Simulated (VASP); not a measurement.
Runs of VASP 6.6.1 on PC2. The structure is hexagonal, space group P6_3/mmc (No. 194). Conventional cell: a = 2.852 Å, b = 2.852 Å, c = 7.033 Å, α = 90.00°, β = 90.00°, γ = 120.00°. Around P (site symmetry -3m) lie 6 C at 1.95 Å. C (site symmetry 3m) is surrounded by 1 C at 1.42 Å. The cell was built by a generator and needn't be a form met in nature.

```csv
task,cell,k mesh,cutoff (eV),gap on the mesh (eV),pressure (GPa),relaxed volume (Å³/atom),largest force (eV/Å)
relaxation of cell and atoms,relaxed,15 × 15 × 6,600,none,0.0,8.24,0.01
single point,"P6_3/mmc, 7.7 Å³/atom",9 × 9 × 4,520,none,44.3,-,8.48
single point,"P6_3/mmc, 8.25 Å³/atom",15 × 15 × 6,520,none,-0.3,-,0.07
single point,"P6_3/mmc, 8.25 Å³/atom",9 × 9 × 4,520,none,-0.3,-,0.07
relaxation of cell and atoms,relaxed,9 × 9 × 4,600,none,0.1,(a),0.01
```

Alike in all rows: level PBE; potentials or basis VASP PAW PBE potentials, release 64 (P, C); no spin polarisation; smearing gaussian 0.1 eV.

Problem. Fill in the values left out.

Solution. (a) 8.23.

Caveats: the pressure on the cell as given is tens of GPa (some runs); forces of over 1 eV/Å show positions far from the minimum, so gaps and moduli don't describe the material at rest (some runs).

A gap of «none» marks a metal or a gap under the smearing width.

Wall times with 6 atoms in the input: PBE single point (3 runs), 16 to 54 s each; PBE cell relaxation (2 runs), 62 s to 2.3 min each. They ran on one MPI rank of Intel Xeon 6975P-C (Granite Rapids). Launch command: `mpirun -np 1 vasp_std > vasp.out`. Each time covers all that its run computed. The hosts were shared, so the times are rough.
